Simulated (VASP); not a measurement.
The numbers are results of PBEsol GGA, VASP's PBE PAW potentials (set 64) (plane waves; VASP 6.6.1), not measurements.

VASP input:

### POSCAR
```
CoO
5.2174130
  0.8164966047   0.4082483024   0.4082483024
  0.4082483024   0.8164966047   0.4082483024
  0.4082483024   0.4082483024   0.8164966047
Co O
2 2
Direct
  0.0000000000   0.0000000000   0.0000000000
  0.5000000000   0.5000000000   0.5000000000
  0.2500000000   0.2500000000   0.2500000000
  0.7500000000   0.7500000000   0.7500000000
```

**KPOINTS**
```
K-points
0
gamma
 7 7 7
```

**INCAR**
```
SYSTEM = CoO
PREC = Accurate
ENCUT = 400
EDIFF = 1E-6
NELM = 100
ALGO = Normal
LREAL = .FALSE.
LASPH = .TRUE.
ISMEAR = -1
SIGMA = 0.05
GGA = PS
LMAXMIX = 4
LWAVE = .FALSE.
LCHARG = .FALSE.
ISIF = 2
ISPIN = 2
MAGMOM = 3.0 -3.0 0.0 0.0
LORBIT = 11
```

POTCAR, in this order: Co O (PBE.64 set). Program: vasp_std.

Output

### OUTCAR
```
 ion  position               nearest neighbor table
   1  0.000  0.000  0.000-   4 2.13   4 2.13   4 2.13   3 2.13   3 2.13   3 2.13   2 3.01   2 3.01
                             2 3.01   2 3.01   2 3.01   2 3.01
   2  0.500  0.500  0.500-   3 2.13   3 2.13   3 2.13   4 2.13   4 2.13   4 2.13   1 3.01   1 3.01
                             1 3.01   1 3.01   1 3.01   1 3.01
   3  0.250  0.250  0.250-   1 2.13   1 2.13   1 2.13   2 2.13   2 2.13   2 2.13
   4  0.750  0.750  0.750-   2 2.13   2 2.13   2 2.13   1 2.13   1 2.13   1 2.13
  LATTYP: Found a trigonal (rhomboedric) cell.
 ALAT       =     5.2174131521
 COS(alpha) =     0.8333333333
 Subroutine PRICEL returns following result:
  LATTYP: Found a face centered cubic cell.
 ALAT       =     4.2600000000
 Subroutine GETGRP returns: Found 12 space group operations
The static configuration has the point symmetry D_3d.
The dynamic configuration has the point symmetry D_3d.
The overall configuration has the point symmetry D_3d.
 Subroutine INISYM returns: Found 12 space group operations
 Subroutine IBZKPT returns following result:
 Found     44 irreducible k-points:

 Following reciprocal coordinates:
            Coordinates               Weight
  0.000000  0.000000  0.000000      1.000000
  0.142857  0.000000  0.000000      6.000000
  0.285714  0.000000  0.000000      6.000000
  0.428571  0.000000  0.000000      6.000000
  0.142857  0.142857  0.000000      6.000000
  0.285714  0.142857  0.000000     12.000000
  0.428571  0.142857  0.000000     12.000000
 -0.428571  0.142857 -0.000000     12.000000
 -0.285714  0.142857  0.000000     12.000000
 -0.142857  0.142857  0.000000      6.000000
  0.285714  0.285714  0.000000      6.000000
  0.428571  0.285714  0.000000     12.000000
 -0.428571  0.285714  0.000000     12.000000
 -0.285714  0.285714  0.000000      6.000000
  0.428571  0.428571  0.000000      6.000000
 -0.428571  0.428571  0.000000      6.000000
  0.142857  0.142857  0.142857      2.000000
  0.285714  0.142857  0.142857      6.000000
  0.428571  0.142857  0.142857      6.000000
 -0.428571  0.142857  0.142857      6.000000
 -0.285714  0.142857  0.142857      6.000000
 -0.142857  0.142857  0.142857      6.000000
  0.285714  0.285714  0.142857      6.000000
  0.428571  0.285714  0.142857     12.000000
 -0.428571  0.285714  0.142857     12.000000
 -0.285714  0.285714  0.142857     12.000000
 -0.142857  0.285714  0.142857     12.000000
  0.428571  0.428571  0.142857      6.000000
 -0.428571  0.428571  0.142857     12.000000
 -0.285714  0.428571  0.142857     12.000000
 -0.142857  0.428571  0.142857     12.000000
 -0.428571 -0.428571  0.142857      6.000000
 -0.285714 -0.428571  0.142857     12.000000
 -0.285714 -0.285714  0.142857      6.000000
  0.285714  0.285714  0.285714      2.000000
  0.428571  0.285714  0.285714      6.000000
 -0.428571  0.285714  0.285714      6.000000
 -0.285714  0.285714  0.285714      6.000000
  0.428571  0.428571  0.285714      6.000000
 -0.428571  0.428571  0.285714     12.000000
   k-points           NKPTS =     44   k-points in BZ     NKDIM =     44   number of bands    NBANDS=     19
   number of dos      NEDOS =    301   number of ions     NIONS =      4
   total plane-waves  NPLWV =  46656
   dimension x,y,z NGX =    36 NGY =   36 NGZ =   36
   dimension x,y,z NGXF=    72 NGYF=   72 NGZF=   72
   ions per type =               2   2
   PREC   = accura    normal or accurate (medium, high low for compatibility)
   ISTART =      0    job   : 0-new  1-cont  2-samecut
   ICHARG =      2    charge: 1-file 2-atom 10-const
   ISPIN  =      2    spin polarized calculation?
   LNONCOLLINEAR =      F non collinear calculations
   LSORBIT =      F    spin-orbit coupling
...
```

### OSZICAR
```
       N       E                     dE             d eps       ncg     rms          rms(c)
DAV:   1     0.221974626965E+03    0.22197E+03   -0.12316E+04  3400   0.158E+03
DAV:   2    -0.317256320454E+01   -0.22515E+03   -0.21329E+03  3395   0.367E+02
DAV:   3    -0.319265209198E+02   -0.28754E+02   -0.27287E+02  4048   0.144E+02
DAV:   4    -0.331864221571E+02   -0.12599E+01   -0.12279E+01  4151   0.313E+01
DAV:   5    -0.332316422796E+02   -0.45220E-01   -0.45149E-01  4359   0.533E+00    0.202E+01
DAV:   6    -0.308011232324E+02    0.24305E+01   -0.60593E+01  4863   0.116E+02    0.265E+01
DAV:   7    -0.281517201826E+02    0.26494E+01   -0.27685E+01  4805   0.100E+02    0.102E+01
DAV:   8    -0.283342091721E+02   -0.18249E+00   -0.26079E+00  4056   0.163E+01    0.599E+00
DAV:   9    -0.282469360638E+02    0.87273E-01   -0.85173E-01  5539   0.172E+01    0.252E+00
DAV:  10    -0.282435460788E+02    0.33900E-02   -0.14280E-01  4377   0.684E+00    0.124E+00
DAV:  11    -0.282341184871E+02    0.94276E-02   -0.93524E-02  5118   0.427E+00    0.423E-01
DAV:  12    -0.282380731673E+02   -0.39547E-02   -0.18535E-02  4105   0.128E+00    0.435E-01
DAV:  13    -0.282369446053E+02    0.11286E-02   -0.17133E-03  5125   0.100E+00    0.185E-01
DAV:  14    -0.282368109795E+02    0.13363E-03   -0.68456E-04  5050   0.548E-01    0.965E-02
DAV:  15    -0.282367742650E+02    0.36714E-04   -0.39163E-04  5152   0.354E-01    0.262E-02
DAV:  16    -0.282367727434E+02    0.15216E-05   -0.44770E-05  3939   0.731E-02    0.114E-02
DAV:  17    -0.282367727660E+02   -0.22638E-07   -0.41395E-06  3229   0.289E-02
   1 F= -.28236773E+02 E0= -.28207153E+02  d E =-.592397E-01  mag=     0.0000
```

**OUTCAR**
```
------------------------ aborting loop because EDIFF is reached ----------------------------------------
  FORCE on cell =-STRESS in cart. coord.  units (eV):
  Direction    XX          YY          ZZ          XY          YZ          ZX
  --------------------------------------------------------------------------------------
  Total       -4.8061528     -4.8061528     -4.8061528      0.9125634      0.9125634      0.9125634
  in kB     -199.2091819   -199.2091819   -199.2091819     37.8246404     37.8246404     37.8246404
  external PRESSURE =    -199.2091819 kB  Pullay stress =       0.0000000 kB
  volume of cell :       38.65
      direct lattice vectors                 reciprocal lattice vectors
     4.260000000  2.130000000  2.130000000     0.352112676 -0.117370892 -0.117370892
     2.130000000  4.260000000  2.130000000    -0.117370892  0.352112676 -0.117370892
     2.130000000  2.130000000  4.260000000    -0.117370892 -0.117370892  0.352112676
 POSITION                                       TOTAL-FORCE (eV/Angst)
 -----------------------------------------------------------------------------------
      0.00000      0.00000      0.00000         0.000000      0.000000      0.000000
      4.26000      4.26000      4.26000         0.000000      0.000000      0.000000
      2.13000      2.13000      2.13000         0.000000     -0.000000     -0.000000
      6.39000      6.39000      6.39000        -0.000000     -0.000000      0.000000
 -----------------------------------------------------------------------------------
    total drift:                                0.000000      0.000000      0.000000
  FREE ENERGIE OF THE ION-ELECTRON SYSTEM (eV)
  ---------------------------------------------------
  free  energy   TOTEN  =       -28.2367727660 eV

  energy  without entropy=      -28.1775331127  energy(sigma->0) =      -28.20715294

 total charge

# of ion       s       p       d       tot
------------------------------------------
    1        0.296   0.357   7.162   7.815
    2        0.296   0.357   7.162   7.815
    3        1.581   3.397   0.000   4.979
    4        1.581   3.397   0.000   4.979
--------------------------------------------------
tot          3.754   7.508  14.325  25.587

 magnetization (x)

# of ion       s       p       d       tot
------------------------------------------
    1       -0.002  -0.005   2.416   2.408
    2        0.002   0.005  -2.416  -2.408
    3        0.000   0.000   0.000   0.000
    4        0.000   0.000   0.000   0.000
--------------------------------------------------
tot          0.000   0.000  -0.000  -0.000
```
(Selected blocks of OUTCAR.)

At this cut-off the stress carries a Pulay error, which pulls relaxed volumes low.

The structure is a typed CoO crystal. The cell was not relaxed at this level. The k-mesh is coarse (spacing up to 0.35 per Å, 2π included), so the numbers may not be converged in it. The run is one of a series of settings (KPOINTS 7×7×7 Γ-centred mesh against the base run), some of them coarse on purpose.
